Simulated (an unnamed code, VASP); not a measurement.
# W (W wire along [100], 5 atoms a period): VASP beside the unnamed code, part 2 of 2

One calculation is typed for both programs; each brings its own data sets. How far apart do they land? Of the first pair: The structure shown is the start of the unnamed-code relaxation below; VASP solves that cell, so the two are compared at the walk's first step.

VASP 6.6.1 and the unnamed code.

So far: Set-up; the unnamed code: relaxation, PBE; VASP: single point, PBE, start cell, pair 1.

## (3) VASP: single point, PBE, start cell, pair 1 (continued)

Level of this step: PBE; plane waves and PAW (W) (VASP).

Numbers of over 12 decimals in the logs are rounded to 6 here.

OUTCAR, selected parts (step 3):

```text
ion  position               nearest neighbor table
   1  0.500  0.500  0.000-   2 2.75   3 2.75   4 2.75   5 2.75   2 2.75   3 2.75   4 2.75   5 2.75

  LATTYP: Found a simple tetragonal cell.
 ALAT       =     9.9700000000
 C/A-ratio  =     0.3179538616

 Subroutine GETGRP returns: Found 16 space group operations
 (whereof 16 operations were pure point group operations)

The static configuration has the point symmetry D_4h.

 Found     14 irreducible k-points:

   k-points           NKPTS =     14   k-points in BZ     NKDIM =     14   number of bands    NBANDS=     21

   dimension x,y,z NGX =    80 NGY =   80 NGZ =   24
   dimension x,y,z NGXF=   160 NGYF=  160 NGZF=   48

   ENCUT  =  520.0 eV  38.22 Ry    6.18 a.u.  18.54 18.54  5.89*2*pi/ulx,y,z

   NELECT =      30.0000    total number of electrons

 k-points in reciprocal lattice and weights: Automatic mesh
   0.00000000  0.00000000  0.00000000       0.038
   0.00000000  0.00000000  0.03846154       0.077
   0.00000000  0.00000000  0.07692308       0.077
   0.00000000  0.00000000  0.11538462       0.077
   0.00000000  0.00000000  0.15384615       0.077
   0.00000000  0.00000000  0.19230769       0.077
   0.00000000  0.00000000  0.23076923       0.077
   0.00000000  0.00000000  0.26923077       0.077
   0.00000000  0.00000000  0.30769231       0.077
[...]
0.00000000  0.00000000  0.46153846       0.077
   0.00000000  0.00000000  0.50000000       0.038

 average (electrostatic) potential at core
       1 -46.5404       2 -46.7441       3 -46.7441       4 -46.7441       5 -46.7441

 E-fermi :  -0.7801

 k-point     1 :       0.0000    0.0000    0.0000
  band No.  band energies     occupation
    ...
     10      -2.2015      2.00000
     11      -2.2015      2.00000
     12      -1.1171      1.99764
     13      -1.1171      1.99764
     14      -0.7672      0.87188
     15      -0.5365      0.01519
     16      -0.5365      0.01519
     17      -0.4501      0.00272
     18      -0.4411      0.00227
     19      -0.2526      0.00005
    ...

 k-point     2 :       0.0000    0.0000    0.0385
  band No.  band energies     occupation
    ...
     10      -2.1061      2.00000
     11      -2.1061      2.00000
     12      -1.0865      1.99564
     13      -1.0865      1.99564
     14      -0.7536      0.74074
     15      -0.6595      0.16458
     16      -0.5323      0.01397
     17      -0.5287      0.01301
     18      -0.5287      0.01301
     19      -0.3051      0.00015
    ...

 k-point     3 :       0.0000    0.0000    0.0769
  band No.  band energies     occupation
    ...
     11      -1.9972      2.00000
     12      -1.0075      1.97906
     13      -1.0075      1.97906
     14      -0.9548      1.94104
     15      -0.7260      0.50584
     16      -0.7136      0.41827
     17      -0.5531      0.02113
     18      -0.5042      0.00799
     19      -0.5042      0.00799
     20       0.0692      0.00000
    ...

  Total      -19.8485044    -19.8485044    -21.5283838      0.0000000      0.0000000      0.0000000
  in kB     -100.9226837   -100.9226837   -109.4642816      0.0000000      0.0000000      0.0000000
  external PRESSURE =    -103.7698830 kB  Pullay stress =       0.0000000 kB

  energy-cutoff  :      520.00
  volume of cell :      315.10
      direct lattice vectors                 reciprocal lattice vectors
     9.970000000  0.000000000  0.000000000     0.100300903  0.000000000  0.000000000
     0.000000000  9.970000000  0.000000000     0.000000000  0.100300903  0.000000000
     0.000000000  0.000000000  3.170000000     0.000000000  0.000000000  0.315457413

 POSITION                                       TOTAL-FORCE (eV/Angst)
 -----------------------------------------------------------------------------------
      4.98500      4.98500      0.00000         0.000000      0.000000      0.000000
      3.40000      3.40000      1.58500         3.111941      3.111941      0.000000
      3.40000      6.57000      1.58500         3.111941     -3.111941     -0.000000
      6.57000      3.40000      1.58500        -3.111941      3.111941      0.000000
      6.57000      6.57000      1.58500        -3.111941     -3.111941      0.000000
 -----------------------------------------------------------------------------------
    total drift:                                0.000000     -0.000000     -0.000000

  FREE ENERGIE OF THE ION-ELECTRON SYSTEM (eV)
  ---------------------------------------------------
  free  energy   TOTEN  =       -46.6520470324 eV

  energy  without entropy=      -46.5430588626  energy(sigma->0) =      -46.59755295

 total charge
# of ion       s       p       d       tot
------------------------------------------
    1        0.698   0.626   4.022   5.346
    2        0.606   0.235   3.819   4.660
    3        0.606   0.235   3.819   4.660
    4        0.606   0.235   3.819   4.660
    5        0.606   0.235   3.819   4.660
--------------------------------------------------
tot          3.124   1.565  19.297  23.986

[... 3 further parts left out ...]
```

The data set W keeps the semicore shell frozen, which is cheaper and a little less accurate.

## (4) Side by side

Known differences besides the potentials themselves: the data sets hold 70 valence electrons in the unnamed code (on its PAW soft_1 files) and 30 in VASP; the cutoff is 420 eV in the unnamed code and 520 eV in VASP. Total energies have different zeros and are not compared.

Forces (eV/Å; atoms numbered as in POSCAR):

| atom | unnamed code x, y, z | VASP x, y, z |
| --- | --- | --- |
| W1 | 0.000, 0.000, 0.000 | 0.000, 0.000, 0.000 |
| W2 | 2.985, 2.985, 0.000 | 3.112, 3.112, 0.000 |
| W3 | 2.985, -2.985, 0.000 | 3.112, -3.112, 0.000 |
| W4 | -2.985, 2.985, 0.000 | -3.112, 3.112, 0.000 |
| W5 | -2.985, -2.985, 0.000 | -3.112, -3.112, 0.000 |

The forces differ by 93 meV/Å r.m.s., which is 4.1 % of the r.m.s. force of 2.273 eV/Å (both taken over all components).

## (5) the unnamed code: relaxation, PBE

This run makes the geometry at which the two programs are then compared. The cell compared in this pair holds 345.21 Å³, against 315.10 Å³ for the pair before.

The structure compared here is the end of the unnamed-code relaxation.

This is the run of step 2 again, met here at its other cell.

## (6) VASP: single point, PBE, cell relaxed in part, pair 2

The same cell, functional, mesh and smearing now go to VASP, with its own data sets.

File INCAR:

```
SYSTEM = W
PREC = Accurate
ENCUT = 600
EDIFF = 1E-06
NELM = 120
ISMEAR = -1
SIGMA = 0.05
LREAL = .FALSE.
ALGO = Normal
GGA = PE
NBANDS = 21
LASPH = .TRUE.
LORBIT = 11
LWAVE = .FALSE.
LCHARG = .FALSE.
ISIF = 2
GGA_COMPAT = .FALSE.
KPAR = 2
```

File POSCAR:

```
W
1.0
    9.9700000000      0.0000000000      0.0000000000
    0.0000000000      9.9700000000      0.0000000000
    0.0000000000      0.0000000000      3.4728608081
W
5
Direct
    0.5000000000      0.5000000000      0.0000000000
    0.3688966303      0.3688966303      0.5000000000
    0.3688966303      0.6311033697      0.5000000000
    0.6311033697      0.3688966303      0.5000000000
    0.6311033697      0.6311033697      0.5000000000
```

File KPOINTS:

```
Automatic mesh
0
Gamma
1 1 26
0 0 0
```

PAW data sets: W (PBE family, release 64).

Started as:

```
mpirun -np 2 vasp_std
```

The program printed:

```text
[... set-up lines as in an earlier step ...]
 entering main loop
       N       E                     dE             d eps       ncg     rms          rms(c)
DAV:   1     0.151458788476E+03    0.15146E+03   -0.10311E+04   588   0.117E+03
DAV:   2    -0.289951154670E+02   -0.18045E+03   -0.16771E+03   987   0.192E+02
DAV:   3    -0.563397590437E+02   -0.27345E+02   -0.26491E+02   826   0.795E+01
DAV:   4    -0.578199719075E+02   -0.14802E+01   -0.14433E+01   966   0.173E+01
[...]
DAV:  16    -0.503468655781E+02   -0.53181E-04   -0.11798E-04   958   0.531E-02    0.141E-02
DAV:  17    -0.503468581348E+02    0.74433E-05   -0.19011E-05  1000   0.218E-02    0.267E-03
DAV:  18    -0.503468579392E+02    0.19569E-06   -0.86094E-07   534   0.723E-03
   1 F= -.50346858E+02 E0= -.50307318E+02  d E =-.790791E-01
```

OUTCAR, selected parts (step 6):

```text
  Total       -1.7568993     -1.7568993     -1.9519333      0.0000000     -0.0000000      0.0000000
  in kB       -8.1541700     -8.1541700     -9.0593672      0.0000000     -0.0000000      0.0000000
  external PRESSURE =      -8.4559024 kB  Pullay stress =       0.0000000 kB

 POSITION                                       TOTAL-FORCE (eV/Angst)
 -----------------------------------------------------------------------------------
      4.98500      4.98500      0.00000         0.000000     -0.000000      0.000000
      3.67790      3.67790      1.73643         0.344321      0.344321      0.000000
      3.67790      6.29210      1.73643         0.344321     -0.344321      0.000000
      6.29210      3.67790      1.73643        -0.344321      0.344321     -0.000000
      6.29210      6.29210      1.73643        -0.344321     -0.344321      0.000000
 -----------------------------------------------------------------------------------
    total drift:                                0.000000      0.000000      0.000000

  FREE ENERGIE OF THE ION-ELECTRON SYSTEM (eV)
  ---------------------------------------------------
  free  energy   TOTEN  =       -50.3468579392 eV

  energy  without entropy=      -50.2677788654  energy(sigma->0) =      -50.30731840

[... 1 part as in an earlier step ...]

[... 2 further parts left out ...]
[key lines of the parts left out:]
E-fermi :  -0.7865
```

## (7) Differences

What differs besides the data sets and the points named for the pairs above, as far as they apply: the data sets hold 70 valence electrons in the unnamed code (on its PAW soft_1 files) and 30 in VASP; the cutoff is 420 eV in the unnamed code and 600 eV in VASP; the unnamed code's pressure holds a Pulay correction, VASP's none. Total energies have different zeros and are not compared.

Compared:

| quantity | unnamed code | VASP | difference |
| --- | --- | --- | --- |
| pressure (GPa) | 0.01 | -0.85 | +0.86 |

Forces (eV/Å; atoms numbered as in POSCAR):

| atom | unnamed code x, y, z | VASP x, y, z |
| --- | --- | --- |
| W1 | 0.000, 0.000, 0.000 | 0.000, 0.000, 0.000 |
| W2 | 0.003, 0.003, 0.000 | 0.344, 0.344, 0.000 |
| W3 | 0.003, -0.003, 0.000 | 0.344, -0.344, 0.000 |
| W4 | -0.003, 0.003, 0.000 | -0.344, 0.344, 0.000 |
| W5 | -0.003, -0.003, 0.000 | -0.344, -0.344, 0.000 |

The forces differ by 249 meV/Å r.m.s., where the r.m.s. force is 0.002 eV/Å in the unnamed code and 0.251 eV/Å in VASP: the atoms lie near their places of rest in the unnamed code, so a percentage would say little (all taken over all components).

## (8) Summary of results

```json
{
  "r.m.s. force difference (single point, PBE, start cell, pair 1)": "4.1 % of the r.m.s. force",
  "r.m.s. force difference (single point, PBE, cell relaxed in part, pair 2)": "99 % of the r.m.s. force",
  "difference in pressure (single point, PBE, cell relaxed in part, pair 2)": "0.86 GPa"
}
```

In words: The r.m.s. force difference is 99 % of the r.m.s. force (single point, PBE, cell relaxed in part, pair 2), beyond the 3 % picked in this series as the mark of a large difference. The data sets hold unlike numbers of valence electrons (70 in the unnamed code and 30 in VASP), so part of the differences may come from the potentials. What causes the difference of the single point, PBE, start cell, pair 1 pair stays open here. What causes the difference of the single point, PBE, cell relaxed in part, pair 2 pair stays open here. Such differences can come from data sets, numerical settings and the points named under the comparisons, not from the functional's error against experiment.

[Lines on the potential files, build, host, timing and source positions are cut from VASP's logs without a mark.]

[Logs are printed without paths, hosts, clocks, repeated set-up lines and the standing remarks that a program may print on its own settings, such as how far it seeks lower states.]

[Hosts, paths, dates, database ids (printed as entryN), source tags and the programs' standing remarks are cut or masked in the printed files.]

[VASP runs that did not converge can be left out without a line of their own.]
